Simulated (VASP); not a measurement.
# CoGe (P4/mmm) in VASP: single point with r2SCAN

Aim: the single point of CoGe with r2SCAN.

All numbers are computed with VASP 6.6.1; they aren't measurements. Logs are shortened: lines on timing, memory, paths and dates and some standing lists are left out, and cuts for length are marked.

## Step 1: The cell of the first run

The typed cell holds 2 atoms: a = 2.898 Å, b = 2.898 Å, c = 2.897 Å, α = 90.00°, β = 90.00°, γ = 90.00°.

## Step 2: Single point, r2SCAN, collinear spin, ferromagnetic start

POSCAR reads:

```
CoGe
1.0
    2.8980918861      0.0000000000      0.0000000000
    0.0000000000      2.8980918861      0.0000000000
    0.0000000000      0.0000000000      2.8966496127
Co Ge
1 1
Direct
    0.0000000000      0.0000000000      0.0000000000
    0.5000000000      0.5000000000      0.5000000000
```

INCAR.step1 reads:

```
SYSTEM = CoGe
ALGO = Normal
EDIFF = 1E-4
ENCUT = 520
GGA = PE
ISMEAR = 0
ISPIN = 2
LASPH = .True.
LCHARG = .False.
LMAXMIX = 4
LREAL = .False.
LWAVE = .True.
MAGMOM = 2 0
NBANDS = 22
NELM = 150
PREC = Accurate
SIGMA = 0.1
```

INCAR.step2 reads:

```
SYSTEM = CoGe
ALGO = Normal
EDIFF = 1E-6
ENCUT = 520
ISIF = 2
ISMEAR = 0
ISPIN = 2
ISTART = 1
LASPH = .True.
LCHARG = .False.
LMAXMIX = 4
LMIXTAU = .True.
LORBIT = 11
LREAL = .False.
LWAVE = .False.
MAGMOM = 2 0
METAGGA = R2SCAN
NBANDS = 22
NELM = 150
PREC = Accurate
SIGMA = 0.1
```

KPOINTS reads:

```
k-points
0
Gamma
  16 16 12
  0 0 0
```

Potentials or basis: VASP PAW PBE potentials, release 64 (Co, Ge_d).

Run with:

```console
cat potpaw_PBE.64/Co/POTCAR potpaw_PBE.64/Ge_d/POTCAR > POTCAR
cp INCAR.step1 INCAR
mpirun -np 1 vasp_std > vasp.out
cp INCAR.step2 INCAR
mpirun -np 1 vasp_std > vasp.out
```

OUTCAR:

```text
SYSTEM = CoGe
   EDIFF = 1E-6
   ENCUT = 520
   ISIF = 2
   ISMEAR = 0
   ISPIN = 2
   ISTART = 1
   LASPH = .True.
   LORBIT = 11
   LREAL = .False.
   METAGGA = R2SCAN
   NELM = 150
   PREC = Accurate

 ion  position               nearest neighbor table
   1  0.000  0.000  0.000-   2 2.51   2 2.51   2 2.51   2 2.51   2 2.51   2 2.51   2 2.51   2 2.51

   2  0.500  0.500  0.500-   1 2.51   1 2.51   1 2.51   1 2.51   1 2.51   1 2.51   1 2.51   1 2.51

  LATTYP: Found a simple tetragonal cell.
 ALAT       =     2.8980918861
 C/A-ratio  =     0.9995023369

  Lattice vectors:

 A1 = (   2.8980918861,   0.0000000000,   0.0000000000)
 A2 = (   0.0000000000,   2.8980918861,   0.0000000000)
 A3 = (   0.0000000000,   0.0000000000,   2.8966496127)

Analysis of symmetry for initial positions (statically):
=====================================================================
 Subroutine PRICEL returns:
 Original cell was already a primitive cell.

 Routine SETGRP: Setting up the symmetry group for a
 simple tetragonal supercell.

 Subroutine GETGRP returns: Found 16 space group operations
 (whereof 16 operations were pure point group operations)
 out of a pool of 16 trial point group operations.

The static configuration has the point symmetry D_4h.

Analysis of symmetry for dynamics (positions and initial velocities):
=====================================================================
 Subroutine PRICEL returns:
 Original cell was already a primitive cell.

 Routine SETGRP: Setting up the symmetry group for a
 simple tetragonal supercell.

 Subroutine GETGRP returns: Found 16 space group operations
 (whereof 16 operations were pure point group operations)
 out of a pool of 16 trial point group operations.

The dynamic configuration has the point symmetry D_4h.

Analysis of structural, dynamic, and magnetic symmetry:
=====================================================================
 Subroutine PRICEL returns:
 Original cell was already a primitive cell.

 Routine SETGRP: Setting up the symmetry group for a
 simple tetragonal supercell.

 Subroutine GETGRP returns: Found 16 space group operations
 (whereof 16 operations were pure point group operations)
 out of a pool of 16 trial point group operations.

The overall configuration has the point symmetry D_4h.

 Subroutine INISYM returns: Found 16 space group operations
 (whereof 16 operations are pure point group operations),
 and found     1 'primitive' translations

----------------------------------------------------------------------------------------

                                     Primitive cell

  volume of cell :      24.3288

  direct lattice vectors                    reciprocal lattice vectors
     2.898091886  0.000000000  0.000000000     0.345054622  0.000000000  0.000000000
     0.000000000  2.898091886  0.000000000     0.000000000  0.345054622  0.000000000
     0.000000000  0.000000000  2.896649613     0.000000000  0.000000000  0.345226428

  length of vectors
     2.898091886  2.898091886  2.896649613     0.345054622  0.345054622  0.345226428

  position of ions in fractional coordinates (direct lattice)
     0.000000000  0.000000000  0.000000000
     0.500000000  0.500000000  0.500000000

  ion indices of the primitive-cell ions
   primitive index   ion index
                 1           1
                 2           2

----------------------------------------------------------------------------------------

 KPOINTS: k-points

Automatic generation of k-mesh.
 Grid dimensions read from file:
 generate k-points for:   16   16   12

 Generating k-lattice:

  Cartesian coordinates                     Fractional coordinates (reciprocal lattice)
     0.021565914  0.000000000  0.000000000     0.062500000  0.000000000  0.000000000
     0.000000000  0.021565914  0.000000000     0.000000000  0.062500000  0.000000000
     0.000000000  0.000000000  0.028768869     0.000000000  0.000000000  0.083333333

  Length of vectors
     0.021565914  0.021565914  0.028768869

  Shift w.r.t. Gamma in fractional coordinates (k-lattice)
     0.000000000  0.000000000  0.000000000

 Subroutine IBZKPT returns following result:
 ===========================================

 Found    315 irreducible k-points:

 Following reciprocal coordinates:
            Coordinates               Weight
  0.000000  0.000000  0.000000      1.000000
  0.062500  0.000000  0.000000      4.000000
  0.125000  0.000000  0.000000      4.000000
  0.187500  0.000000  0.000000      4.000000
  0.250000  0.000000  0.000000      4.000000
  0.312500  0.000000  0.000000      4.000000
[... 16 lines left out ...]
  0.437500  0.125000  0.000000      8.000000
  0.500000  0.125000  0.000000      4.000000
 [... further k-points ...]
   k-points           NKPTS =    315   k-points in BZ     NKDIM =    315   number of bands    NBANDS=     22
   number of dos      NEDOS =    301   number of ions     NIONS =      2
   total plane-waves  NPLWV =  13824
   dimension x,y,z NGX =    24 NGY =   24 NGZ =   24
   dimension x,y,z NGXF=    48 NGYF=   48 NGZF=   48
   ions per type =               1   1
   NGX,Y,Z   is equivalent  to a cutoff of  13.77, 13.77, 13.77 a.u.
   NGXF,Y,Z  is equivalent  to a cutoff of  27.53, 27.53, 27.55 a.u.
 SYSTEM =  CoGe
   PREC   = accura    normal or accurate (medium, high low for compatibility)
   ISTART =      1    job   : 0-new  1-cont  2-samecut
   ICHARG =      0    charge: 1-file 2-atom 10-const
   ISPIN  =      2    spin polarized calculation?
   LNONCOLLINEAR =      F non collinear calculations
   LSORBIT =      F    spin-orbit coupling
   LASPH  =      T    aspherical Exc in radial PAW
   ENCUT  =  520.0 eV  38.22 Ry    6.18 a.u.   5.39  5.39  5.39*2*pi/ulx,y,z
   NELM   =    150;   NELMIN=  2; NELMDL=  0     # of ELM steps
   EDIFF  = 0.1E-05   stopping-criterion for ELM
   LREAL  =      F    real-space projection
   EDIFFG = 0.1E-04   stopping-criterion for IOM
   NSW    =      0    number of steps for IOM
   IBRION =     -1    ionic relax: 0-MD 1-quasi-New 2-CG
   NFREE  =      0    steps in history (QN), initial steepest desc. (CG)
   ISIF   =      2    stress and relaxation
   ISYM   =      2    0-nonsym 1-usesym 2-fastsym
   POTIM  = 0.5000    time-step for ionic-motion
   TEBEG  =    0.0;   TEEND  =   0.0 temperature during run
   PSTRESS=    0.0 pullay stress
   NELECT =      23.0000    total number of electrons
   NUPDOWN=      -1.0000    fix difference up-down
   EMIN   =  10.00;   EMAX   =-10.00  energy-range for DOS
   EFERMI =   0.00;   METHOD = LEGACY
   ISMEAR =     0;   SIGMA  =   0.10  broadening in eV -4-tet -1-fermi 0-gaus
   EFERMI_NEDOS =   21; number of points for ismear=-14 and -15
   IALGO  =     38    algorithm
   IMIX   =      4    mixing-type and parameters
     AMIX     =   0.40;   BMIX     =  1.00
     AMIX_MAG =   1.60;   BMIX_MAG =  1.00
  volume/ion in A,a.u.               =      12.16        82.09
  Fermi-wavevector in a.u.,A,eV,Ry     =   1.606734  3.036287 35.124727  2.581595
  Thomas-Fermi vector in A             =   2.702875
   LORBIT       =     11    0 simple, 1 ext, 2 COOP (PROOUT), +10 PAW based schemes
   METAGGA = R2SCAN    functional components
   LHFCALC =     F    Hartree Fock is set to
   AEXX    =    0.0000 exact exchange contribution
   IVDW    =     0    specifies the selected vdW correction
   LEPSILON=     F    determine dielectric tensor
   LRPA    =     F    only Hartree local field effects (RPA)
 spin polarized calculation
 Gauss-broadening in eV      SIGMA  =   0.10
  energy-cutoff  :      520.00
  volume of cell :       24.33
 maximum number of plane-waves:       691
 NGX is ok and might be reduce to    24
   NGX = 11   NGY = 11   NGZ = 11

 number of electron      23.0000021 magnetization       0.9126513

 Free energy of the ion-electron system (eV)
  ---------------------------------------------------
  ext. energy  EPLUGINS =         0.00000000
  ---------------------------------------------------
  free energy    TOTEN  =       -26.93529072 eV

  energy without entropy =      -26.93305732  energy(sigma->0) =      -26.93417402

 E-fermi :  10.8909     XC(G=0): -14.6116

 val. band max:       10.8774821467   @ k =   0.5000   0.5000   0.3333
 cond. band min:      10.8970402592   @ k =   0.4375   0.4375   0.4167
 fundamental gap:      0.0195581124
 Fermi energy:        10.8908907338

 spin component 1

 k-point     1 :       0.0000    0.0000    0.0000
  band No.  band energies     occupation
      1     -15.0969      1.00000
      2     -15.0965      1.00000
      3     -14.9592      1.00000
      4     -14.9591      1.00000
      5     -14.9591      1.00000
      6      -3.9499      1.00000
[... 14 lines left out ...]
     21      34.2351      0.00000
     22      34.2448      0.00000

 k-point     2 :       0.0625    0.0000    0.0000
  band No.  band energies     occupation
      1     -15.0964      1.00000
      2     -15.0917      1.00000
      3     -14.9607      1.00000
      4     -14.9606      1.00000
      5     -14.9589      1.00000
      6      -3.8767      1.00000
[... 14 lines left out ...]
     21      33.4900      0.00000
     22      33.8506      0.00000

 k-point     3 :       0.1250    0.0000    0.0000
  band No.  band energies     occupation
      1     -15.0951      1.00000
      2     -15.0777      1.00000
      3     -14.9651      1.00000
      4     -14.9650      1.00000
      5     -14.9582      1.00000
      6      -3.6580      1.00000
[... 14 lines left out ...]
     21      32.0516      0.00000
     22      34.0851      0.00000
[... 476 lines left out ...]
 k-point    23 :       0.4375    0.1250    0.0000
  band No.  band energies     occupation
      1     -15.0722      1.00000
      2     -15.0078      1.00000
      3     -14.9979      1.00000
      4     -14.9655      1.00000
      5     -14.9601      1.00000
      6      -0.5124      1.00000
[... 14 lines left out ...]
     21      33.1739      0.00000
     22      35.0864      0.00000

 k-point    24 :       0.5000    0.1250    0.0000
  band No.  band energies     occupation
      1     -15.0718      1.00000
      2     -15.0095      1.00000
      3     -14.9995      1.00000
      4     -14.9606      1.00000
      5     -14.9599      1.00000
      6      -0.1569      1.00000
[... 14 lines left out ...]
     21      33.3522      0.00000
     22      35.4633      0.00000

 [... further k-points ...]

 spin component 2

 k-point     1 :       0.0000    0.0000    0.0000
  band No.  band energies     occupation
      1     -15.0937      1.00000
      2     -15.0932      1.00000
      3     -14.9579      1.00000
      4     -14.9579      1.00000
      5     -14.9578      1.00000
      6      -4.0589      1.00000
[... 14 lines left out ...]
     21      34.6094      0.00000
     22      34.6113      0.00000

 k-point     2 :       0.0625    0.0000    0.0000
  band No.  band energies     occupation
      1     -15.0931      1.00000
      2     -15.0884      1.00000
      3     -14.9594      1.00000
      4     -14.9593      1.00000
      5     -14.9576      1.00000
      6      -3.9851      1.00000
[... 14 lines left out ...]
     21      33.8154      0.00000
     22      34.0236      0.00000

 k-point     3 :       0.1250    0.0000    0.0000
  band No.  band energies     occupation
      1     -15.0917      1.00000
      2     -15.0746      1.00000
      3     -14.9638      1.00000
      4     -14.9638      1.00000
      5     -14.9569      1.00000
      6      -3.7643      1.00000
[... 14 lines left out ...]
     21      32.3340      0.00000
     22      34.1969      0.00000
[... 476 lines left out ...]
 k-point    23 :       0.4375    0.1250    0.0000
  band No.  band energies     occupation
      1     -15.0685      1.00000
      2     -15.0072      1.00000
      3     -14.9972      1.00000
      4     -14.9630      1.00000
      5     -14.9589      1.00000
      6      -0.5663      1.00000
[... 14 lines left out ...]
     21      33.2467      0.00000
     22      35.1789      0.00000

 k-point    24 :       0.5000    0.1250    0.0000
  band No.  band energies     occupation
      1     -15.0681      1.00000
      2     -15.0090      1.00000
      3     -14.9988      1.00000
      4     -14.9587      1.00000
      5     -14.9582      1.00000
      6      -0.1966      1.00000
[... 14 lines left out ...]
     21      33.4180      0.00000
     22      35.5207      0.00000

 [... further k-points ...]

------------------------ aborting loop because EDIFF is reached ----------------------------------------

  FORCE on cell =-STRESS in cart. coord.  units (eV):
  Direction    XX          YY          ZZ          XY          YZ          ZX
  --------------------------------------------------------------------------------------
  -------------------------------------------------------------------------------------
  Total       -0.0093815     -0.0093815     -0.0056659      0.0000000     -0.0000000     -0.0000000
  in kB       -0.6178192     -0.6178192     -0.3731271      0.0000000     -0.0000000     -0.0000000
  external PRESSURE =      -0.5362552 kB  Pullay stress =       0.0000000 kB

 VOLUME and BASIS-vectors are now :
 -----------------------------------------------------------------------------
  energy-cutoff  :      520.00
  volume of cell :       24.33
      direct lattice vectors                 reciprocal lattice vectors
     2.898091886  0.000000000  0.000000000     0.345054622  0.000000000  0.000000000
     0.000000000  2.898091886  0.000000000     0.000000000  0.345054622  0.000000000
     0.000000000  0.000000000  2.896649613     0.000000000  0.000000000  0.345226428

 POSITION                                       TOTAL-FORCE (eV/Angst)
 -----------------------------------------------------------------------------------
      0.00000      0.00000      0.00000         0.000000      0.000000      0.000000
      1.44905      1.44905      1.44832         0.000000      0.000000      0.000000
 -----------------------------------------------------------------------------------
    total drift:                                0.000000      0.000000     -0.000000

  FREE ENERGIE OF THE ION-ELECTRON SYSTEM (eV)
  ---------------------------------------------------
  free  energy   TOTEN  =       -26.9352907206 eV

  energy  without entropy=      -26.9330573187  energy(sigma->0) =      -26.93417402

 total charge

# of ion       s       p       d       tot
------------------------------------------
    1        0.403   0.500   7.483   8.385
    2        1.097   1.216  10.134  12.447
--------------------------------------------------
tot          1.499   1.716  17.617  20.832

 magnetization (x)

# of ion       s       p       d       tot
------------------------------------------
    1        0.006  -0.011   0.981   0.975
    2        0.016   0.008  -0.022   0.002
--------------------------------------------------
tot          0.022  -0.004   0.959   0.977
```

Wall time 8.6 min (1 thread of Intel Xeon Platinum 8488C (Sapphire Rapids), shared host); peak memory 0.37 GiB.

What came out:

| Item | Value |
| --- | --- |
| Free energy | -26.9353 eV |
| Pressure | -0.1 GPa |
| Net moment | 0.91 μB per cell |
| Site moments | Co +0.97; Ge +0.00 μB |
| Valence electrons inside the program's atomic spheres | Co 8.38; Ge 12.45 |

Levels at points of the mesh, in eV from the Fermi level:
Spin up:
```
           k point  band 10  band 11  band 12  band 13  band 14  band 15
(0.00, 0.00, 0.00)    -1.85    -1.85     2.79     2.79     2.81     9.07
(0.50, 0.00, 0.00)    -2.97    -1.80    -1.64     7.66     7.67     9.57
(0.50, 0.50, 0.00)    -2.39    -2.39    -1.95     0.15     1.65     8.07
(0.00, 0.00, 0.50)    -2.97    -1.80    -1.63     7.66     7.66     9.57
(0.50, 0.00, 0.50)    -2.40    -2.40    -1.95     0.15     1.66     8.06
(0.50, 0.50, 0.50)    -1.92    -1.92     2.46     2.46     2.46     2.75
```
Spin down:
| k point | band 9 | band 10 | band 11 | band 12 | band 13 | band 14 |
| --- | --- | --- | --- | --- | --- | --- |
| (0.00, 0.00, 0.00) | -1.13 | -1.13 | -1.13 | 2.82 | 2.82 | 2.84 |
| (0.50, 0.00, 0.00) | -2.40 | -1.97 | -1.08 | 0.66 | 7.89 | 7.90 |
| (0.50, 0.50, 0.00) | -2.85 | -1.75 | -1.75 | 0.48 | 0.82 | 2.72 |
| (0.00, 0.00, 0.50) | -2.41 | -1.97 | -1.08 | 0.66 | 7.89 | 7.89 |
| (0.50, 0.00, 0.50) | -2.85 | -1.75 | -1.75 | 0.49 | 0.82 | 2.72 |
| (0.50, 0.50, 0.50) | -3.76 | 0.53 | 0.53 | 2.23 | 2.23 | 2.24 |

Caveat: the PAW data sets were made with another functional, which shifts forces and pressure a little.
